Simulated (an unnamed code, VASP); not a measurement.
# Ta (Ta(100)-(2x1) missing row): VASP beside the unnamed code, part 3 of 3

One calculation is typed for both programs; each brings its own data sets. How far apart do they land? Of the first pair: The structure shown is the start of the unnamed-code relaxation below; VASP solves that cell, so the two are compared at the walk's first step.

VASP 6.6.1 and the unnamed code.

So far. Step 5 (unnamed code: relaxation, PBE): This is the run of step 2 again, met here at its other cell. Step 7 (Differences): The forces differ by 3.5 meV/Å r.m.s., which is 0.7 % of the r.m.s. force of 0.492 eV/Å (both taken over all components). Where the cell holds vacuum, a pressure given here is an average over it and none of the material.

**8. The unnamed code: single point, PBE, pair 3**

Level of this step: the unnamed code beside VASP: Kohn-Sham DFT, plane waves, PBE (unnamed code).

A single point takes one fixed geometry, so differences don't come from the geometry; what else differs is listed under the comparison.

The cell is taken from a series of runs on this material, whose earlier steps may have relaxed, scaled, displaced or heated it; both programs get it as it stands.

The input, input.yaml:

```yaml
crystal:
  lattice:
    - [6.62, 0.0, 0.0]
    - [0.0, 3.31, 0.0]
    - [0.0, 0.0, 23.62]
  atoms:
    - { symbol: Ta, position: [0.0, 0.0, 0.3598645216] }
    - { symbol: Ta, position: [0.5, 0.0, 0.3598645216] }
    - { symbol: Ta, position: [0.25, 0.5, 0.4299322608] }
    - { symbol: Ta, position: [0.75, 0.5, 0.4299322608] }
    - { symbol: Ta, position: [0.0, 0.0, 0.4986553897] }
    - { symbol: Ta, position: [0.5, 0.0, 0.5001017407] }
    - { symbol: Ta, position: [0.2439604565, 0.5, 0.5701838891] }
    - { symbol: Ta, position: [0.7560395435, 0.5, 0.5701838891] }
    - { symbol: Ta, position: [0.0, 0.0, 0.6294528773] }
kpoints:
  mp_grid: { grid: [10, 18, 1] }
hamiltonian:
  xc: pbe
scf:
  occupations: { method: fermi_dirac, width: 0.05 }
  convergence: { dr2_threshold: 1.0e-09 }
  n_extra_bands: 20
efield:
  axis: 3
  dipole_correction: true
  ramp_position: 0.97
  ramp_width: 0.06
output:
  band_densities:
    - { e_range: [-0.1, 0] }
    - { e_range: [-0.5, 0] }
    - { e_range: [-1.0, 0] }
    - { e_range: [0, 0.1] }
    - { e_range: [0, 0.5] }
    - { e_range: [0, 1.0] }
    - { e_range: [-2.0, -1.8] }
    - { e_range: [-1.8, -1.6] }
    - { e_range: [-1.6, -1.4] }
    - { e_range: [-1.4, -1.2] }
    - { e_range: [-1.2, -1.0] }
    - { e_range: [-1.0, -0.8] }
    - { e_range: [-0.8, -0.6] }
    - { e_range: [-0.6, -0.4] }
    - { e_range: [-0.4, -0.2] }
    - { e_range: [-0.2, 0.0] }
    - { e_range: [0.0, 0.2] }
    - { e_range: [0.2, 0.4] }
    - { e_range: [0.4, 0.6] }
    - { e_range: [0.6, 0.8] }
    - { e_range: [0.8, 1.0] }
    - { e_range: [1.0, 1.2] }
    - { e_range: [1.2, 1.4] }
    - { e_range: [1.4, 1.6] }
    - { e_range: [1.6, 1.8] }
    - { e_range: [1.8, 2.0] }
  band_residual_tolerance: 0.0001
  dos: { projected: true, e_range: [-5, 4] }
  write_potential: true
  write_density: true
  volumetric_format: npy
```

Started as:

```
> dft run input.yaml --threads 4 --pin off --max-ram 6144MiB --backend cpu --events-out ev --progress --plain --runs-dir out
```

Numbers of over 12 decimals in the logs are rounded to 6 here.

Log:

```text
[...]
Crystal: 9 atoms, lattice volume = 517.566 Å³
Basis set: ecut = 420 eV, 10171 PW (Γ)
Bands: 79, of which v1, the nominal top of the filled ones, is band 59 counted from 1 (58 counted from 0)
Symmetry: 4 space group operations
[...]
k-points: 60 of 180
[...]
e_range: [1.2, 1.4]                           1.355556             3.4e-5           0
  e_range: [1.4, 1.6]                           1.311111             3.4e-5           0
  e_range: [1.6, 1.8]                           1.777778             2.7e-5           0
  e_range: [1.8, 2]                             2.000000             3.5e-5           0
[key lines of the parts left out:]
SCF converged after 11 iterations
Free energy (F): -89382.626131 eV
Fermi energy:    3.448219 eV
Dipole field:    D = 0.017167 V/Å  (p = 0.049101 e·Å, saw-weighted, corrected)
Work function:   Φ+ = 3.6007 eV   Φ− = 4.0062 eV
```

Run time: 27 s. Hardware: 4 threads of AMD EPYC 9R45 (Zen 5), shared host; peak memory 2.9 GiB.

**9. VASP: single point, PBE, pair 3**

The same cell, functional, mesh and smearing now go to VASP, with its own data sets.

The input, INCAR:

```
SYSTEM = Ta
PREC = Accurate
ENCUT = 400
EDIFF = 1E-06
NELM = 120
ISMEAR = -1
SIGMA = 0.05
LREAL = .FALSE.
ALGO = Normal
GGA = PE
NBANDS = 61
LASPH = .TRUE.
LORBIT = 11
LWAVE = .FALSE.
LCHARG = .FALSE.
ISIF = 2
LDIPOL = .TRUE.
IDIPOL = 3
DIPOL = 0.5 0.5 0.483
LVHAR = .TRUE.
GGA_COMPAT = .FALSE.
NELMDL = -8
KPAR = 2
```

The input, POSCAR:

```
Ta
1.0
    6.6200000000      0.0000000000      0.0000000000
    0.0000000000      3.3100000000      0.0000000000
    0.0000000000      0.0000000000     23.6200000000
Ta
9
Direct
    0.0000000000      0.0000000000      0.3598645216
    0.5000000000      0.0000000000      0.3598645216
    0.2500000000      0.5000000000      0.4299322608
    0.7500000000      0.5000000000      0.4299322608
    0.0000000000      0.0000000000      0.4986553897
    0.5000000000      0.0000000000      0.5001017407
    0.2439604565      0.5000000000      0.5701838891
    0.7560395435      0.5000000000      0.5701838891
    0.0000000000      0.0000000000      0.6294528773
```

The input, KPOINTS:

```
Automatic mesh
0
Gamma
10 18 1
0 0 0
```

Potentials, in the order of the species: Ta_pv (PBE family, release 64).

Started as:

```
> mpirun -np 2 vasp_std
```

Log:

```text
[... set-up lines as in an earlier step ...]
 entering main loop
       N       E                     dE             d eps       ncg     rms          rms(c)
DAV:   1     0.686847463062E+03    0.68685E+03   -0.49839E+04  9672   0.113E+03
DAV:   2    -0.713269133507E+02   -0.75817E+03   -0.74061E+03  8717   0.332E+02
DAV:   3    -0.107506927557E+03   -0.36180E+02   -0.34686E+02  8815   0.621E+01
DAV:   4    -0.109704282091E+03   -0.21974E+01   -0.21481E+01 10288   0.121E+01
[...]
DAV:  33    -0.987228177135E+02   -0.65658E-05   -0.85941E-07  5324   0.197E-03    0.339E-04
DAV:  34    -0.987228201102E+02   -0.23966E-05   -0.20399E-07  4911   0.129E-03    0.254E-04
DAV:  35    -0.987228210854E+02   -0.97527E-06   -0.85360E-08  4542   0.710E-04
   1 F= -.98722821E+02 E0= -.98685963E+02  d E =-.737168E-01
```

Parts of OUTCAR (step 9):

```text
  Total       -8.0882665     -9.1243085     -4.5023068      0.0000000      0.0000000      0.0000000
  in kB      -25.0380300    -28.2452007    -13.9373368      0.0000000      0.0000000      0.0000000
  external PRESSURE =     -22.4068559 kB  Pullay stress =       0.0000000 kB

 POSITION                                       TOTAL-FORCE (eV/Angst)
 -----------------------------------------------------------------------------------
      0.00000      0.00000      8.50000         0.000000      0.000000      1.383679
      3.31000      0.00000      8.50000         0.000000      0.000000      1.202121
      1.65500      1.65500     10.15500         0.008419      0.000000     -1.255609
      4.96500      1.65500     10.15500        -0.008419     -0.000000     -1.255609
      0.00000      0.00000     11.77824         0.000000      0.000000     -0.035139
      3.31000      0.00000     11.81240         0.000000      0.000000      0.014607
      1.61502      1.65500     13.46774        -0.032018      0.000000     -0.059004
      5.00498      1.65500     13.46774         0.032018      0.000000     -0.059004
      0.00000      0.00000     14.86768         0.000000      0.000000      0.063958
 -----------------------------------------------------------------------------------
    total drift:                                0.000000      0.000000      0.000552

  FREE ENERGIE OF THE ION-ELECTRON SYSTEM (eV)
  ---------------------------------------------------
  free  energy   TOTEN  =       -98.7228210854 eV

  energy  without entropy=      -98.6491042850  energy(sigma->0) =      -98.68596269

[... 1 part as in an earlier step ...]

[... 2 further parts left out ...]
[key lines of the parts left out:]
E-fermi :  -0.6819
```

**10. Differences**

What differs besides the data sets and the points named for the pairs above, as far as they apply: the data sets hold 117 valence electrons in the unnamed code (on its default PAW (the set named soft_2) files) and 99 in VASP. Total energies have different zeros and are not compared.

Compared:

```tsv
quantity	unnamed code	VASP	difference
work function, lower of the two faces (eV)	3.60	3.60	0.00
work function, higher of the two faces (eV)	4.01	4.01	0.00
```

Where the cell holds vacuum, a pressure given here is an average over it and none of the material.

**11. Results**

| Item | Value |
| --- | --- |
| r.m.s. force difference (single point, PBE, start cell, pair 1) | 0.56 % of the r.m.s. force |
| r.m.s. force difference (single point, PBE, relaxed atoms in a fixed cell, pair 2) | 0.72 % of the r.m.s. force |
| difference in work function, lower of the two faces (single point, PBE, pair 3) | 0.0018 eV |

The r.m.s. force difference is 0.72 % of the r.m.s. force (single point, PBE, relaxed atoms in a fixed cell, pair 2), within the 3 % picked in this series as the mark of a large difference. The data sets hold unlike numbers of valence electrons (117 in the unnamed code and 99 in VASP), so part of the differences may come from the potentials. Pairs 2 and 3 hold one cell, so they aren't independent. Such differences can come from data sets, numerical settings and the points named under the comparisons, not from the functional's error against experiment.

[Lines on the potential files, build, host, timing and source positions are cut from VASP's logs without a mark.]

[Logs are printed without paths, hosts, clocks, repeated set-up lines and the standing remarks that a program may print on its own settings, such as how far it seeks lower states.]

[Hosts, paths, dates, database ids (printed as entryN), source tags and the programs' standing remarks are cut or masked in the printed files.]

[VASP runs that did not converge can be left out without a line of their own.]
